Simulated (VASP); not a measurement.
Level of theory: PBE0 hybrid, VASP's PBE PAW potentials (set 64) (plane waves; VASP).

A VASP calculation is set up with these files.

### KPOINTS
```
Automatic mesh
0
Gamma
8 8 8
0 0 0
```

**INCAR**
```
SYSTEM=MgS
PREC=Accurate; ENCUT=300; LREAL=.FALSE.
LASPH=.TRUE.; ISYM=3
EDIFF=1E-6; NELM=100; ALGO=Normal
ISMEAR=0; SIGMA=0.01
GGA=PE; LHFCALC=.TRUE.; AEXX=0.25
HFRCUT=-1; PRECFOCK=Fast
ISIF=2
LWAVE=.FALSE.; LCHARG=.FALSE.
```

**POSCAR**
```
MgS
1
    0.0000000000     2.5486660000     2.5486660000
    2.5486660000     0.0000000000     2.5486660000
    2.5486660000     2.5486660000     0.0000000000
Mg S
1 1
Direct
  0.0000000000   0.0000000000   0.0000000000
  0.5000000000   0.5000000000   0.5000000000
```

POTCAR, in this order: Mg S (PBE.64 set). Program: vasp_std.

Gaps are read on the run's mesh, which can miss a band edge.

Problem. Estimate the energy per atom (σ→0), pressure, band gap (on the k-mesh).

Solution. 
energy per atom (σ→0): -5.208 eV/atom
band gap (on the k-mesh): 4.63 eV
pressure: 4.58 GPa

File OSZICAR:
```
...
DAV:  11    -0.104157670451E+02    0.38531E-03   -0.28113E-04   648   0.141E-01    0.337E-01
DAV:  12    -0.104156355659E+02    0.13148E-03   -0.73930E-05   616   0.794E-02    0.158E-01
DAV:  13    -0.104155871361E+02    0.48430E-04   -0.25248E-05   624   0.476E-02    0.755E-02
DAV:  14    -0.104155696873E+02    0.17449E-04   -0.10722E-05   624   0.301E-02    0.374E-02
DAV:  15    -0.104155635485E+02    0.61387E-05   -0.43498E-06   632   0.190E-02    0.205E-02
DAV:  16    -0.104155613847E+02    0.21638E-05   -0.16501E-06   528   0.118E-02    0.132E-02
DAV:  17    -0.104155606052E+02    0.77949E-06   -0.60886E-07   312   0.743E-03
   1 F= -.10415561E+02 E0= -.10415561E+02  d E =-.355971E-15
```

The structure is rock-salt MgS from a computed database's entry, with the cell scaled to below its equilibrium size; how it stands against other phases isn't given here. The cell was not relaxed at this level, so the pressure mostly reflects this compression. It also holds some Pulay stress from the 300 eV cutoff. The run is one of a series of settings (KPOINTS 8×8×8 Γ-centred mesh against the base run), some of them coarse on purpose.
